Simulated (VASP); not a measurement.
A convergence study with VASP on NaCl (rock salt): one setting is varied, all else stays as given below, so the limit is that of these other settings. Each run relaxes cell and ions from the cell shown.

```yaml
crystal:
  lattice:
    - [0.00000, 2.82000, 2.82000]
    - [2.82000, 0.00000, 2.82000]
    - [2.82000, 2.82000, 0.00000]
  atoms:
    - { symbol: Na, position: [0.00000, 0.00000, 0.00000] }
    - { symbol: Cl, position: [0.50000, 0.50000, 0.50000] }
```

All values below come from PBE GGA, VASP's PBE PAW potentials (set 64) (plane waves; VASP). The tightest run used: 550 eV cut-off, 12×12×12 Γ-centred mesh, Gaussian smearing of 0.050 eV, potentials Na_pv Cl.

Gaps are read on the run's mesh, at that run's relaxed volume. Every mesh holds Γ, where both band edges of NaCl lie.

Q: The settings run are 2×2×2 mesh; 3×3×3 mesh; 4×4×4 mesh; 5×5×5 mesh; 6×6×6 mesh; 7×7×7 mesh; 8×8×8 mesh; 9×9×9 mesh; 10×10×10 mesh; 11×11×11 mesh; 12×12×12 mesh. From which on does the relaxed volume stay within 0.02 Å³/atom of the tightest run?

A: From 5×5×5 mesh on: it is off by 0.000 there and by no more than 0.02 in any finer run, while 4×4×4 mesh is off by 0.021. That is a borderline miss: it passes the limit by less than the scatter of up to 0.003 among the finer runs.
```csv
setting,relaxed volume (Å³/atom),E (eV/atom),gap on the mesh (eV),irreducible k-points,difference judged (Å³/atom)
2×2×2 mesh,24.834,-3.2774,4.663,3,1.732
3×3×3 mesh,23.277,-3.3806,4.959,4,0.174
4×4×4 mesh,23.124,-3.3881,4.991,8,0.021
5×5×5 mesh,23.103,-3.3888,4.995,10,0.000
6×6×6 mesh,23.105,-3.3889,4.995,16,0.002
7×7×7 mesh,23.102,-3.3889,4.995,20,0.000
8×8×8 mesh,23.106,-3.3889,4.995,29,0.003
9×9×9 mesh,23.103,-3.3889,4.995,35,0.000
10×10×10 mesh,23.104,-3.3889,4.995,47,0.001
11×11×11 mesh,23.103,-3.3889,4.995,56,0.001
12×12×12 mesh,23.103,-3.3889,4.995,72,0.000
```

The compound is NaCl in the rock salt structure.
